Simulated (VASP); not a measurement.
Output of a VASP run:

**OSZICAR**
```
       N       E                     dE             d eps       ncg     rms          rms(c)
DAV:   1    -0.215949441266E+02   -0.21595E+02   -0.25998E-05   958   0.144E-01    0.426E-03
DAV:   2    -0.215949429099E+02    0.12166E-05   -0.18164E-05   974   0.107E-01    0.316E-03
DAV:   3    -0.215949432327E+02   -0.32277E-06   -0.79631E-06  1134   0.180E-02    0.534E-03
DAV:   4    -0.215949433682E+02   -0.13546E-06   -0.54917E-07   450   0.597E-03
   1 F= -.21594943E+02 E0= -.21597604E+02  d E =0.798224E-02
```

File OUTCAR:
```
------------------------ aborting loop because EDIFF is reached ----------------------------------------
  FORCE on cell =-STRESS in cart. coord.  units (eV):
  Direction    XX          YY          ZZ          XY          YZ          ZX
  --------------------------------------------------------------------------------------
  Total       -0.1355649     -0.1355649      0.4367215     -0.0000000      0.0000000     -0.0000000
  in kB       -0.4207715     -0.4207715      1.3555128     -0.0000000      0.0000000     -0.0000000
  external PRESSURE =       0.1713233 kB  Pullay stress =       0.0000000 kB
  volume of cell :      516.19
      direct lattice vectors                 reciprocal lattice vectors
     4.706129983  0.000000000  0.000000000     0.212488819  0.122680471  0.000000000
    -2.353064991  4.075628304  0.000000000     0.000000000  0.245360942  0.000000000
     0.000000000  0.000000000 26.912436212     0.000000000  0.000000000  0.037157543
 POSITION                                       TOTAL-FORCE (eV/Angst)
 -----------------------------------------------------------------------------------
      2.35307      1.35854     10.05732        -0.000000      0.000000     -0.026653
      0.00000      0.00000      9.12829        -0.000000      0.000000     -0.037298
     -0.00000      2.71709     13.92157         0.000000      0.000000      0.003876
      2.35307      1.35854     12.99086        -0.000000     -0.000000     -0.003876
      0.00000      0.00000     17.78415         0.000000      0.000000      0.037298
     -0.00000      2.71709     16.85512         0.000000     -0.000000      0.026653
 -----------------------------------------------------------------------------------
    total drift:                                0.000000      0.000000      0.000000
  FREE ENERGIE OF THE ION-ELECTRON SYSTEM (eV)
  ---------------------------------------------------
  free  energy   TOTEN  =       -21.5949433682 eV

  energy  without entropy=      -21.6029256102  energy(sigma->0) =      -21.59760412

 total charge

# of ion       s       p       d       tot
------------------------------------------
    1        1.191   1.121   9.960  12.271
    2        1.235   1.034   9.949  12.218
    3        1.198   1.110   9.960  12.267
    4        1.198   1.110   9.960  12.267
    5        1.235   1.034   9.949  12.218
    6        1.191   1.121   9.960  12.271
--------------------------------------------------
tot          7.246   6.529  59.737  73.513
```
(Selected blocks of OUTCAR.)

POSCAR:
```
Sn(111) slab
1
    4.7061299825     0.0000000000     0.0000000000
   -2.3530649912     4.0756283039     0.0000000000
    0.0000000000     0.0000000000    26.9124362121
Sn
6
Direct
  0.6666670000   0.3333330000   0.3737051638
  0.0000000000   0.0000000000   0.3391848453
  0.3333330000   0.6666670000   0.5172914041
  0.6666670000   0.3333330000   0.4827085959
  0.0000000000   0.0000000000   0.6608151547
  0.3333330000   0.6666670000   0.6262948362
```

Problem. Reconstruct the remaining input files.

Solution. This is not unique; one that fits is the input of the run itself, PBE GGA, plane waves, VASP's PBE PAW potentials (set 64).

### KPOINTS
```
kpoints
0
Gamma
 7 7 1
```

**INCAR**
```
ALGO = Normal
DIPOL = 0.5 0.5 0.5
EDIFF = 1E-6
ENCUT = 400
GGA = PE
IDIPOL = 3
ISMEAR = 1
LASPH = .TRUE.
LCHARG = .FALSE.
LDIPOL = .TRUE.
LMAXMIX = 4
LORBIT = 11
LREAL = .FALSE.
LVHAR = .TRUE.
LWAVE = .FALSE.
NELM = 100
NELMIN = 4
PREC = Normal
SIGMA = 0.1
SYSTEM = Sn(111) slab
```

POTCAR, in this order: Sn_d (PBE.64 set). Program: vasp_std. Read from the step before: WAVECAR.

The cell is a thin slab with vacuum, built from Sn (diamond, grey tin, stable below 13 °C): (111) face.
